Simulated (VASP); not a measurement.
Level of theory: PBEsol GGA, VASP's PBE PAW potentials (set 64) (plane waves; VASP).

VASP ran on this input.

### INCAR
```
SYSTEM=TiSe2
ISIF=2   # forces and stress, cell fixed
NEDOS=601
LMAXMIX=4   # l cut-off of mixed one-centre charges
PREC=Accurate
LORBIT=11
GGA=PS   # PBEsol
ISMEAR=-5   # tetrahedra, Bloechl
LCHARG=.TRUE.
LASPH=.TRUE.
ENCUT=400   # plane-wave cut-off (eV)
NELM=100   # most electronic steps
EDIFF=1E-7
LREAL=.FALSE.   # projection in real space or not
ALGO=Normal
LWAVE=.FALSE.
```

KPOINTS:
```
Automatic mesh
0
Gamma
14 14 7
0 0 0
```

**POSCAR**
```
TiSe2
1
    1.7364954081    -3.0076983406     0.0000000000
    1.7364954081     3.0076983406     0.0000000000
    0.0000000000     0.0000000000     5.9137245590
Ti Se
1 2
Direct
  0.0000000000   0.0000000000   0.0000000000
  0.3333330000   0.6666670000   0.2617782822
  0.6666670000   0.3333330000   0.7382217178
```

POTCAR, in this order: Ti_sv Se (PBE.64 set). Program: vasp_std.

Output of the run:

### OSZICAR
```
       N       E                     dE             d eps       ncg     rms          rms(c)
DAV:   1     0.177823854760E+03    0.17782E+03   -0.10197E+04  4608   0.124E+03
DAV:   2    -0.504721133489E+01   -0.18287E+03   -0.18146E+03  5088   0.339E+02
DAV:   3    -0.219464815472E+02   -0.16899E+02   -0.16806E+02  7096   0.950E+01
DAV:   4    -0.223708918434E+02   -0.42441E+00   -0.42428E+00  5656   0.156E+01
DAV:   5    -0.223879112541E+02   -0.17019E-01   -0.17018E-01  7280   0.260E+00    0.130E+01
DAV:   6    -0.210284099758E+02    0.13595E+01   -0.44092E+01  6208   0.489E+01    0.106E+01
DAV:   7    -0.197373909608E+02    0.12910E+01   -0.27110E+01  6544   0.341E+01    0.496E+00
DAV:   8    -0.195092013425E+02    0.22819E+00   -0.37800E+00  5688   0.146E+01    0.200E+00
DAV:   9    -0.194567370719E+02    0.52464E-01   -0.47240E-01  5752   0.518E+00    0.361E-01
DAV:  10    -0.194576758430E+02   -0.93877E-03   -0.13681E-02  4864   0.104E+00    0.224E-01
DAV:  11    -0.194582871028E+02   -0.61126E-03   -0.17389E-02  6896   0.835E-01    0.180E-01
DAV:  12    -0.194574572951E+02    0.82981E-03   -0.35782E-03  6416   0.394E-01    0.353E-02
DAV:  13    -0.194574763618E+02   -0.19067E-04   -0.41796E-05  4880   0.576E-02    0.212E-02
DAV:  14    -0.194574347747E+02    0.41587E-04   -0.48196E-05  7272   0.450E-02    0.422E-03
DAV:  15    -0.194574303530E+02    0.44216E-05   -0.15220E-06  4896   0.788E-03    0.165E-03
DAV:  16    -0.194574291479E+02    0.12052E-05   -0.23344E-07  4320   0.272E-03    0.765E-04
DAV:  17    -0.194574293516E+02   -0.20377E-06   -0.31806E-08  2608   0.113E-03    0.614E-04
DAV:  18    -0.194574297212E+02   -0.36959E-06   -0.10706E-08  2648   0.784E-04    0.222E-04
DAV:  19    -0.194574298993E+02   -0.17811E-06   -0.36097E-09  2448   0.384E-04    0.833E-05
DAV:  20    -0.194574300109E+02   -0.11154E-06   -0.11640E-09  2536   0.255E-04    0.350E-05
DAV:  21    -0.194574299801E+02    0.30794E-07   -0.26080E-10  2416   0.151E-04
   1 F= -.19457430E+02 E0= -.19457430E+02  d E =0.000000E+00
```

### OUTCAR
```
------------------------ aborting loop because EDIFF is reached ----------------------------------------
  FORCE on cell =-STRESS in cart. coord.  units (eV):
  Direction    XX          YY          ZZ          XY          YZ          ZX
  --------------------------------------------------------------------------------------
  Total        0.0223052      0.0223052      0.0275219     -0.0000000      0.0000000      0.0000000
  in kB        0.5785199      0.5785200      0.7138217     -0.0000000      0.0000000      0.0000000
  external PRESSURE =       0.6236205 kB  Pullay stress =       0.0000000 kB
  volume of cell :       61.77
      direct lattice vectors                 reciprocal lattice vectors
     1.736495408 -3.007698341  0.000000000     0.287936264 -0.166240076  0.000000000
     1.736495408  3.007698341  0.000000000     0.287936264  0.166240076  0.000000000
     0.000000000  0.000000000  5.913724559     0.000000000  0.000000000  0.169098170
  FREE ENERGIE OF THE ION-ELECTRON SYSTEM (eV)
  ---------------------------------------------------
  free  energy   TOTEN  =       -19.4574299801 eV

  energy  without entropy=      -19.4574299801  energy(sigma->0) =      -19.45742998

 total charge

# of ion       s       p       d       tot
------------------------------------------
    1        2.183   6.171   1.870  10.223
    2        1.475   2.347   0.040   3.862
    3        1.475   2.347   0.040   3.862
--------------------------------------------------
tot          5.133  10.866   1.949  17.948
```
(Selected blocks of OUTCAR.)

Without a dispersion term in the relaxation, distances and binding between the weakly bound layers, chains or molecules are unreliable, and so is what depends on them. For a metal the tetrahedron method with Blöchl corrections gives inexact stress and forces.

The compound is TiSe2 in the 1T layered structure. It was relaxed first, which changed the volume by -5 %.
